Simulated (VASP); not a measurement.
A convergence study with VASP on ZnCu2SnS4 (space group no. 82 when undisturbed): a few settings are varied, all else stays as given below, so the limit is that of these other settings. One atom is moved off its site, so that forces are finite.

```
Cu2SnZnS4
1.0
   -2.69162     2.69162     5.38415
    2.69162    -2.69162     5.38415
    2.69162     2.69162    -5.38415
Zn Cu Sn S
1 2 1 4
Direct
  0.75464   0.25464   0.50000
  0.00000   0.00000   0.00000
  0.25000   0.75000   0.50000
  0.50000   0.50000   0.00000
  0.36432   0.37124   0.47758
  0.62876   0.10634   0.99308
  0.89366   0.88674   0.52242
  0.11326   0.63568   0.00692
```

Method: LDA (Ceperley-Alder, Perdew-Zunger), VASP's LDA PAW potentials (set 64) (plane waves; VASP). The last row used: 300 eV cut-off, 7×7×7 Γ-centred mesh, Gaussian smearing of 0.20 eV, potentials Zn Cu Sn_d S.

| setting | pressure (GPa) | irreducible k-points |
|---|---|---|
| NBANDS = 36 | -3.26 | 100 |
| NBANDS = 37 | -3.25 | 100 |
| NBANDS = 38 | -3.09 | 100 |
| NBANDS = 39 | -3.30 | 100 |
| NBANDS = 40 | -3.27 | 100 |
| NBANDS = 42 | -3.22 | 100 |
| NBANDS = 46 | -3.25 | 100 |
| NBANDS = 52 | [?] | 100 |
| NBANDS = 68 | [?] | 100 |

Problem. Some entries are withheld; supply them.

Solution. 
- NBANDS = 68, pressure (GPa): -3.21
- NBANDS = 52, pressure (GPa): -3.20

The pressure scatters between -3.09 and -3.30 GPa with no steady trend, so the last digit of these answers is numerical noise. VASP warned of too few bands at NBANDS = 36; NBANDS = 37.

Left out are rungs that failed or repeat a setting and relaxations that didn't move; long series are thinned to 24 rows.

The structure comes from a computed database's ZnCu2SnS4 entry (space group no. 82). The cell was not relaxed at this level, it is distorted from the ideal structure.
